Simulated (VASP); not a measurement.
A convergence study with VASP on HgTe (zinc blende): one setting is varied, all else stays as given below, so the limit is that of these other settings. The cell's lengths are 1 % over those of the tabulated start and one atom is moved, so it is off equilibrium.

```
HgTe
1.0
    0.00000     3.26230     3.26230
    3.26230     0.00000     3.26230
    3.26230     3.26230     0.00000
Hg Te
1 1
Direct
  0.00000   0.00000   0.00000
  0.24071   0.25929   0.25929
```

Method: PBE GGA, VASP's PBE PAW potentials (set 64) (plane waves; VASP). The tightest run used: 1000 eV cut-off, 8×8×8 Γ-centred mesh, Gaussian smearing of 0.050 eV, potentials Hg Te.

Gaps are read on the run's mesh, which can miss a band edge.

The settings run are ENCUT = 150; ENCUT = 250; ENCUT = 350; ENCUT = 450; ENCUT = 550; ENCUT = 600; ENCUT = 650; ENCUT = 700; ENCUT = 750; ENCUT = 800; ENCUT = 850; ENCUT = 1000. From which on does the energy per atom stay within 0.001 eV/atom of the tightest run?

From ENCUT = 450 on: it is off by 0.0001 there and by no more than 0.001 in any finer run, while ENCUT = 350 is off by 0.0010.
| setting | E (eV/atom) | pressure (GPa) | largest force (eV/Å) | gap on the mesh (eV) | plane waves | difference judged (eV/atom) |
|---|---|---|---|---|---|---|
| ENCUT = 150 | -0.7658 | -75.81 | 0.235 | 0.017 | 303 | 1.0408 |
| ENCUT = 250 | -1.8059 | 2.36 | 0.215 | 0.013 | 636 | 0.0007 |
| ENCUT = 350 | -1.8055 | 2.20 | 0.216 | 0.013 | 1056 | 0.0010 |
| ENCUT = 450 | -1.8067 | 2.44 | 0.216 | 0.013 | 1540 | 0.0001 |
| ENCUT = 550 | -1.8066 | 2.41 | 0.216 | 0.013 | 2085 | 0.0000 |
| ENCUT = 600 | -1.8066 | 2.43 | 0.216 | 0.013 | 2337 | 0.0000 |
| ENCUT = 650 | -1.8067 | 2.44 | 0.216 | 0.013 | 2655 | 0.0001 |
| ENCUT = 700 | -1.8067 | 2.44 | 0.216 | 0.013 | 2954 | 0.0001 |
| ENCUT = 750 | -1.8066 | 2.44 | 0.216 | 0.013 | 3287 | 0.0000 |
| ENCUT = 800 | -1.8067 | 2.44 | 0.216 | 0.013 | 3593 | 0.0001 |
| ENCUT = 850 | -1.8066 | 2.44 | 0.216 | 0.013 | 3940 | 0.0000 |
| ENCUT = 1000 | -1.8066 | 2.44 | 0.216 | 0.013 | 5029 | 0.0000 |

Left out are rungs that failed or repeat a setting and relaxations that didn't move; long series are thinned to 24 rows.

The compound is HgTe in the zinc blende structure. The cell was not relaxed at this level, it is distorted from the ideal structure.
